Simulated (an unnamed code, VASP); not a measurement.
# ZrTeSe in two plane-wave programs, part 2 of 2

Wanted: the spread between two codes on one cell, functional and k mesh. Of the first pair: The cell is taken from a series of runs on this material, whose earlier steps may have relaxed, scaled, displaced or heated it; both programs get it as it stands.

VASP 6.6.1 and the unnamed code.

So far. Step 3 (VASP: single point, PBE, pair 1): The run ends at a pressure of 4.47 GPa, with forces up to 3.7 eV/Å.

## (6) VASP: single point, PBE, start cell, pair 2

Level of this step: PBE; plane waves and PAW (Zr_sv, Se, Te) (VASP).

The same cell, functional, mesh and smearing now go to VASP, with its own data sets.

Contents of INCAR:

```
SYSTEM = ZrTeSe
PREC = Accurate
ENCUT = 400
EDIFF = 1E-06
NELM = 120
ISMEAR = 1
SIGMA = 0.2
LREAL = .FALSE.
ALGO = Normal
GGA = PE
NBANDS = 18
LASPH = .TRUE.
LORBIT = 11
LWAVE = .FALSE.
LCHARG = .FALSE.
ISIF = 2
LDIPOL = .TRUE.
IDIPOL = 3
DIPOL = 0.5 0.5 0.332
LVHAR = .TRUE.
GGA_COMPAT = .FALSE.
NELMDL = -8
KPAR = 2
```

Contents of POSCAR:

```
ZrTeSe
1.0
    3.7723131765      0.0000000000      0.0000000000
   -1.8861565882      3.2669190418      0.0000000000
    0.0000000000      0.0000000000     30.0000000000
Zr Se Te
1 1 1
Direct
    0.0000000000      0.0000000000      0.3366780000
    0.3333333333      0.6666666667      0.3874410333
    0.6666666667      0.3333333333      0.2725476333
```

Contents of KPOINTS:

```
Automatic mesh
0
Gamma
12 12 1
0 0 0
```

The projector-augmented-wave data sets are Zr_sv, Se and Te (PBE family, release 64).

Run with:

```sh
mpirun -np 2 vasp_std
```

Numbers of over 12 decimals in the logs are rounded to 6 here.

The program printed:

```text
[... set-up lines as in an earlier step ...]
 entering main loop
       N       E                     dE             d eps       ncg     rms          rms(c)
DAV:   1     0.142176188700E+03    0.14218E+03   -0.88634E+03   908   0.782E+02
DAV:   2    -0.302160439694E+01   -0.14520E+03   -0.14222E+03   960   0.190E+02
DAV:   3    -0.190287440326E+02   -0.16007E+02   -0.15965E+02  1260   0.581E+01
DAV:   4    -0.196558638289E+02   -0.62712E+00   -0.62561E+00  1014   0.992E+00
[...]
DAV:  25    -0.184800132729E+02   -0.15899E-05   -0.20459E-08   680   0.451E-04    0.212E-04
DAV:  26    -0.184800152191E+02   -0.19462E-05   -0.42386E-08   642   0.516E-04    0.168E-04
DAV:  27    -0.184800154713E+02   -0.25224E-06   -0.27576E-09   588   0.209E-04
   1 F= -.18480015E+02 E0= -.18479566E+02  d E =-.134840E-02
```

Hardware: 2 MPI ranks of Intel Xeon Platinum 8559C (Emerald Rapids), shared host.

OUTCAR, selected parts (step 6):

```text
  Total        1.7404318      1.7404318      0.6586529      0.0000000      0.0000000      0.0000000
  in kB        7.5422379      7.5422379      2.8543014      0.0000000      0.0000000      0.0000000
  external PRESSURE =       5.9795924 kB  Pullay stress =       0.0000000 kB

 POSITION                                       TOTAL-FORCE (eV/Angst)
 -----------------------------------------------------------------------------------
      0.00000      0.00000     10.10034        -0.000000     -0.000000     -0.020267
     -0.00000      2.17795     11.62323         0.000000     -0.000000      0.214475
      1.88616      1.08897      8.17643        -0.000000      0.000000     -0.194208
 -----------------------------------------------------------------------------------
    total drift:                               -0.000000     -0.000000     -0.000218

  FREE ENERGIE OF THE ION-ELECTRON SYSTEM (eV)
  ---------------------------------------------------
  free  energy   TOTEN  =       -18.4800154713 eV

  energy  without entropy=      -18.4786670749  energy(sigma->0) =      -18.47956601

[... 3 further parts left out ...]
[key lines of the parts left out:]
E-fermi :  -2.4737
```

The run ends at a pressure of 0.60 GPa, with forces up to 0.21 eV/Å.

## (7) Comparison

What differs besides the data sets and the points named for the pairs above, as far as they apply: the data sets hold 44 valence electrons in the unnamed code (on its PAW soft_1 files) and 24 in VASP. Total energies have different zeros and are not compared.

Forces (eV/Å; atoms numbered as in POSCAR):

```tsv
atom	unnamed code x, y, z	VASP x, y, z
Zr1	0.000, 0.000, -0.015	0.000, 0.000, -0.020
Se2	0.000, 0.000, 0.195	0.000, 0.000, 0.214
Te3	0.000, 0.000, -0.180	0.000, 0.000, -0.194
```

The forces differ by 8.1 meV/Å r.m.s., which is 8.4 % of the r.m.s. force of 0.097 eV/Å (both taken over all components). Where the cell holds vacuum, a pressure given here is an average over it and none of the material.

## (8) the unnamed code: relaxation, PBE

The two programs are compared at the cell with which this relaxation starts, whose forces are those of its first step.

The structure compared here is the start of the unnamed-code relaxation; VASP solves that cell, so the two are compared at the walk's first step.

Contents of input.yaml:

```yaml
crystal:
  lattice:
    - [3.8500928296, 0.0, 0.0]
    - [-1.9250464148, 3.3342781973, 0.0]
    - [0.0, 0.0, 30.0]
  atoms:
    - { symbol: Zr, position: [0.0, 0.0, 0.3367355021] }
    - { symbol: Se, position: [0.3333333333, 0.6666666667, 0.3860760934] }
    - { symbol: Te, position: [0.6666666667, 0.3333333333, 0.2738550712] }
  periodic: [true, true, false]
kpoints:
  mp_grid: { grid: [12, 12, 1] }
hamiltonian:
  xc: pbe
  pseudopotentials: { kind: paw, paw: { folder: soft_1 } }
scf:
  occupations: { method: methfessel_paxton, width: 0.2 }
output:
  forces: true
  stress: true
  eigenvalues: true
relax:
  adjacent_minimum: "off"
  f_tol: 0.001
  max_steps: 60
```

Run with:

```sh
dft run input.yaml --threads 4 --pin off --max-ram 16384MiB --backend cpu --events-out ev --progress --plain --runs-dir out
```

The program printed:

```text
[...]
Crystal: 3 atoms, lattice volume = 385.118 Å³
Basis set: ecut = 420 eV, 7553 PW (Γ), exchange–correlation on 54×54×432 points (8 copies of the dense FFT grid, shifted against one another)
Bands: 27, of which v1, the nominal top of the filled ones, is band 22 counted from 1 (21 counted from 0)
Symmetry: 6 space group operations
[...]
--- Relaxed structure (4 steps of the walk, 3 accepted, 0 SCFs on fresh bases) ---
  F+E_penalty+E_count = -16636.36361554 eV   max|allowed force component| = 1.774e-4 eV/Å
  cell:  # Å, volume = 385.1184 Å³
    - [3.850093, 0.0, 0.0]
    - [-1.925046, 3.334278, 0.0]
    - [0.0, 0.0, 30.0]
  atoms:
    - { symbol: Zr, position: [0, 0, 0.336701] }
    - { symbol: Se, position: [0.333333, 0.666667, 0.386749] }
    - { symbol: Te, position: [0.666667, 0.333333, 0.273217] }
[key lines of the parts left out:]
SCF converged after 5 iterations
Free energy (F): -16636.363616 eV
Fermi energy:    -4.897903 eV
P = ½ c Tr σ = 0.5909 N/m
```

It took 20 s on 4 threads of Arm Neoverse V2, shared host; peak memory 0.77 GiB.

## (9) VASP: single point, PBE, start cell, pair 3

The same cell, functional, mesh and smearing now go to VASP, with its own data sets.

INCAR is that of step 6.

Contents of POSCAR:

```
ZrTeSe
1.0
    3.8500928296      0.0000000000      0.0000000000
   -1.9250464148      3.3342781973      0.0000000000
    0.0000000000      0.0000000000     30.0000000000
Zr Se Te
1 1 1
Direct
    0.0000000000      0.0000000000      0.3367355000
    0.3333333333      0.6666666667      0.3860761000
    0.6666666667      0.3333333333      0.2738550667
```

KPOINTS is that of step 6.

Run with:

```sh
mpirun -np 2 vasp_std
```

The program printed:

```text
[... set-up lines as in an earlier step ...]
 entering main loop
       N       E                     dE             d eps       ncg     rms          rms(c)
DAV:   1     0.130990269800E+03    0.13099E+03   -0.88720E+03   900   0.775E+02
DAV:   2    -0.438778561784E+01   -0.13538E+03   -0.13203E+03   934   0.186E+02
DAV:   3    -0.194226004383E+02   -0.15035E+02   -0.15000E+02  1272   0.546E+01
DAV:   4    -0.198200896817E+02   -0.39749E+00   -0.39584E+00   984   0.874E+00
[...]
DAV:  25    -0.185182933773E+02   -0.12657E-05   -0.12474E-08   640   0.406E-04    0.159E-04
DAV:  26    -0.185182951509E+02   -0.17736E-05   -0.36798E-08   634   0.463E-04    0.113E-04
DAV:  27    -0.185182954981E+02   -0.34720E-06   -0.37337E-09   604   0.214E-04
   1 F= -.18518295E+02 E0= -.18518047E+02  d E =-.746340E-03
```

Parts of OUTCAR (step 9):

```text
  Total        0.8202946      0.8202946      0.5907301     -0.0000000     -0.0000000      0.0000000
  in kB        3.4126061      3.4126061      2.4575671     -0.0000000     -0.0000000      0.0000000
  external PRESSURE =       3.0942598 kB  Pullay stress =       0.0000000 kB

 POSITION                                       TOTAL-FORCE (eV/Angst)
 -----------------------------------------------------------------------------------
      0.00000      0.00000     10.10207        -0.000000     -0.000000     -0.019016
     -0.00000      2.22285     11.58228         0.000000     -0.000000      0.198381
      1.92505      1.11143      8.21565         0.000000      0.000000     -0.179365
 -----------------------------------------------------------------------------------
    total drift:                                0.000000     -0.000000      0.000080

  FREE ENERGIE OF THE ION-ELECTRON SYSTEM (eV)
  ---------------------------------------------------
  free  energy   TOTEN  =       -18.5182954981 eV

  energy  without entropy=      -18.5175491582  energy(sigma->0) =      -18.51804672

[... 1 part as in an earlier step ...]

[... 2 further parts left out ...]
[key lines of the parts left out:]
E-fermi :  -2.5809
```

The run ends at a pressure of 0.31 GPa, with forces up to 0.20 eV/Å.

## (10) Comparison

What differs besides the data sets and the points named for the pairs above, as far as they apply: the data sets hold 44 valence electrons in the unnamed code (on its PAW soft_1 files) and 24 in VASP. Total energies have different zeros and are not compared.

Forces (eV/Å; atoms numbered as in POSCAR):

```tsv
atom	unnamed code x, y, z	VASP x, y, z
Zr1	0.000, 0.000, -0.015	0.000, 0.000, -0.019
Se2	0.000, 0.000, 0.181	0.000, 0.000, 0.198
Te3	0.000, 0.000, -0.165	0.000, 0.000, -0.179
```

The forces differ by 7.6 meV/Å r.m.s., which is 8.5 % of the r.m.s. force of 0.089 eV/Å (both taken over all components). Where the cell holds vacuum, a pressure given here is an average over it and none of the material.

## (11) What came out

| Quantity | Value |
| --- | --- |
| r.m.s. force difference (single point, PBE, pair 1) | 0.61 % of the r.m.s. force |
| r.m.s. force difference (single point, PBE, start cell, pair 2) | 8.1 meV/Å |
| r.m.s. force difference (single point, PBE, start cell, pair 3) | 7.6 meV/Å |

**Reading.** The r.m.s. force difference is 8.1 meV/Å (single point, PBE, start cell, pair 2), within the 12 meV/Å picked in this series as the mark of a large difference. The data sets hold unlike numbers of valence electrons (44 in the unnamed code and 24 in VASP), so part of the differences may come from the potentials. 12 further pairs of this series are not shown here. How closely two codes agree says nothing of how well the functional describes the real material.

[Lines on the potential files, build, host, timing and source positions are cut from VASP's logs without a mark.]

[Logs are printed without paths, hosts, clocks, repeated set-up lines and the standing remarks that a program may print on its own settings, such as how far it seeks lower states.]

[Hosts, paths, dates, database ids (printed as entryN), source tags and the programs' standing remarks are cut or masked in the printed files.]

[VASP runs that did not converge can be left out without a line of their own.]
